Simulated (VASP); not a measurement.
Level of theory: rev-vdW-DF2, VASP's PBE PAW potentials (set 64) (plane waves; VASP 6.6.1).

The input files of a VASP run:

POSCAR:
```
Li2S
1
    0.0000000000     2.7811130076     2.7811130076
    2.7811130076     0.0000000000     2.7811130076
    2.7811130076     2.7811130076     0.0000000000
Li S
2 1
Direct
  0.2500000000   0.2500000000   0.2500000000
  0.7500000000   0.7500000000   0.7500000000
  0.0000000000   0.0000000000   0.0000000000
```

**INCAR**
```
! general
SYSTEM  =Li2S
PREC    =Accurate
ENCUT   =520   ! plane-wave cut-off (eV)
LREAL   =.False.
LASPH   =.True.

! electronic loop
EDIFF   =1E-7
NELM    =100
ALGO    =Normal

! smearing
ISMEAR  =0   ! Gaussian
SIGMA   =0.05   ! width (eV)

! functional
GGA     =MK
LUSE_VDW=.True.
AGGAC   =0.0
PARAM1  =0.1234568
PARAM2  =0.7114
ZAB_VDW =-1.8867

! ions
ISIF    =2   ! forces and stress, cell fixed

! output
LWAVE   =.False.
LCHARG  =.False.
```

KPOINTS:
```
Automatic mesh
0
Gamma
7 7 7
0 0 0
```

POTCAR, in this order: Li_sv S (PBE.64 set). Program: vasp_std.

Output

### OUTCAR
```
 ion  position               nearest neighbor table
   1  0.250  0.250  0.250-   3 2.41   3 2.41   3 2.41   3 2.41
   2  0.750  0.750  0.750-   3 2.41   3 2.41   3 2.41   3 2.41
   3  0.000  0.000  0.000-   2 2.41   2 2.41   2 2.41   1 2.41   2 2.41   1 2.41   1 2.41   1 2.41
  LATTYP: Found a face centered cubic cell.
 ALAT       =     5.5622260152
 Subroutine PRICEL returns:
 Original cell was already a primitive cell.
 Subroutine GETGRP returns: Found 48 space group operations
The static configuration has the point symmetry O_h .
The dynamic configuration has the point symmetry O_h .
 Subroutine INISYM returns: Found 48 space group operations
 Subroutine IBZKPT returns following result:
 Found     20 irreducible k-points:

 Following reciprocal coordinates:
            Coordinates               Weight
  0.000000  0.000000  0.000000      1.000000
  0.142857  0.000000  0.000000      8.000000
  0.285714  0.000000  0.000000      8.000000
  0.428571  0.000000  0.000000      8.000000
  0.142857  0.142857  0.000000      6.000000
  0.285714  0.142857  0.000000     24.000000
  0.428571  0.142857  0.000000     24.000000
 -0.428571  0.142857  0.000000     24.000000
 -0.285714  0.142857  0.000000     24.000000
 -0.142857  0.142857  0.000000     12.000000
  0.285714  0.285714  0.000000      6.000000
  0.428571  0.285714  0.000000     24.000000
 -0.428571  0.285714  0.000000     24.000000
 -0.285714  0.285714  0.000000     12.000000
  0.428571  0.428571  0.000000      6.000000
 -0.428571  0.428571  0.000000     12.000000
  0.428571  0.285714  0.142857     24.000000
 -0.428571  0.285714  0.142857     48.000000
 -0.428571  0.428571  0.142857     24.000000
 -0.285714  0.428571  0.142857     24.000000
   k-points           NKPTS =     20   k-points in BZ     NKDIM =     20   number of bands    NBANDS=     10
   number of dos      NEDOS =    301   number of ions     NIONS =      3
   total plane-waves  NPLWV =  27000
...
```

File OSZICAR:
```
       N       E                     dE             d eps       ncg     rms          rms(c)
DAV:   1     0.434580290964E+02    0.43458E+02   -0.57045E+03   400   0.117E+03
DAV:   2    -0.346903749270E+01   -0.46927E+02   -0.44951E+02   484   0.198E+02
DAV:   3    -0.943224342919E+01   -0.59632E+01   -0.59418E+01   708   0.569E+01
DAV:   4    -0.963766176985E+01   -0.20542E+00   -0.20529E+00   606   0.130E+01
DAV:   5    -0.964140806766E+01   -0.37463E-02   -0.37455E-02   584   0.145E+00    0.382E+00
DAV:   6    -0.932787132820E+01    0.31354E+00   -0.69624E-01   420   0.379E+00    0.297E+00
DAV:   7    -0.930894540763E+01    0.18926E-01   -0.20931E-01   580   0.226E+00    0.196E+00
DAV:   8    -0.931633216234E+01   -0.73868E-02   -0.31309E-02   512   0.132E+00    0.623E-01
DAV:   9    -0.931546873253E+01    0.86343E-03   -0.33598E-03   510   0.320E-01    0.153E-01
DAV:  10    -0.931574612514E+01   -0.27739E-03   -0.55353E-04   440   0.174E-01    0.883E-02
DAV:  11    -0.931574299337E+01    0.31318E-05   -0.41556E-05   586   0.527E-02    0.285E-02
DAV:  12    -0.931574507388E+01   -0.20805E-05   -0.87792E-06   440   0.207E-02    0.147E-02
DAV:  13    -0.931574472652E+01    0.34736E-06   -0.44877E-07   544   0.715E-03    0.458E-03
DAV:  14    -0.931574469420E+01    0.32327E-07   -0.17204E-08   324   0.157E-03
   1 F= -.93157447E+01 E0= -.93157447E+01  d E =-.417688E-16
```

**OUTCAR**
```
------------------------ aborting loop because EDIFF is reached ----------------------------------------
  FORCE on cell =-STRESS in cart. coord.  units (eV):
  Direction    XX          YY          ZZ          XY          YZ          ZX
  --------------------------------------------------------------------------------------
  Total        0.8032422      0.8032422      0.8032422      0.0000000      0.0000000     -0.0000000
  in kB       29.9137713     29.9137713     29.9137713      0.0000000      0.0000000     -0.0000000
  external PRESSURE =      29.9137713 kB  Pullay stress =       0.0000000 kB
  volume of cell :       43.02
      direct lattice vectors                 reciprocal lattice vectors
     0.000000000  2.781113008  2.781113008    -0.179784136  0.179784136  0.179784136
     2.781113008  0.000000000  2.781113008     0.179784136 -0.179784136  0.179784136
     2.781113008  2.781113008  0.000000000     0.179784136  0.179784136 -0.179784136
 POSITION                                       TOTAL-FORCE (eV/Angst)
 -----------------------------------------------------------------------------------
      1.39056      1.39056      1.39056         0.000000      0.000000      0.000000
      4.17167      4.17167      4.17167        -0.000000     -0.000000     -0.000000
      0.00000      0.00000      0.00000        -0.000000      0.000000     -0.000000
 -----------------------------------------------------------------------------------
    total drift:                                0.000000     -0.000000      0.000000
  FREE ENERGIE OF THE ION-ELECTRON SYSTEM (eV)
  ---------------------------------------------------
  free  energy   TOTEN  =        -9.3157446942 eV

  energy  without entropy=       -9.3157446942  energy(sigma->0) =       -9.31574469
```
(Selected blocks of OUTCAR.)

### OUTCAR
```
 val. band max:        1.8839256556   @ k =   0.0000   0.0000   0.0000

 cond. band min:       5.3457528497   @ k =   0.4286   0.4286   0.0000


 Fermi energy:         2.1550667792

 k-point     1 :       0.0000    0.0000    0.0000
  band No.  band energies     occupation
      1     -42.1184      2.00000
      2     -42.0612      2.00000
      3      -9.3188      2.00000
      4       1.8839      2.00000
      5       1.8839      2.00000
      6       1.8839      2.00000
      7       6.5200      0.00000
      8       8.1322      0.00000
      9       8.1322      0.00000
     10       8.1322      0.00000

 k-point     2 :       0.1429    0.0000    0.0000
  band No.  band energies     occupation
      1     -42.1154      2.00000
      2     -42.0640      2.00000
      3      -9.2369      2.00000
      4       1.0792      2.00000
      5       1.7587      2.00000
      6       1.7587      2.00000
      7       7.0380      0.00000
      8       8.4479      0.00000
      9       8.4479      0.00000
     10       8.6737      0.00000

 k-point     3 :       0.2857    0.0000    0.0000
  band No.  band energies     occupation
      1     -42.1069      2.00000
      2     -42.0714      2.00000
      3      -9.0365      2.00000
      4      -0.2528      2.00000
      5       1.5144      2.00000
      6       1.5144      2.00000
      7       7.7497      0.00000
      8       8.7248      0.00000
      9       8.7248      0.00000
     10       9.8153      0.00000

 k-point     4 :       0.4286    0.0000    0.0000
  band No.  band energies     occupation
      1     -42.0950      2.00000
      2     -42.0824      2.00000
      3      -8.8554      2.00000
      4      -1.1150      2.00000
      5       1.3461      2.00000
      6       1.3461      2.00000
      7       8.2621      0.00000
      8       8.5159      0.00000
      9       8.5160      0.00000
     10      10.5370      0.00000

 k-point     5 :       0.1429    0.1429    0.0000
...
```

The compound is Li2S in the antifluorite structure. This cell is one point of a volume scan, at 0.94 of the reference volume.
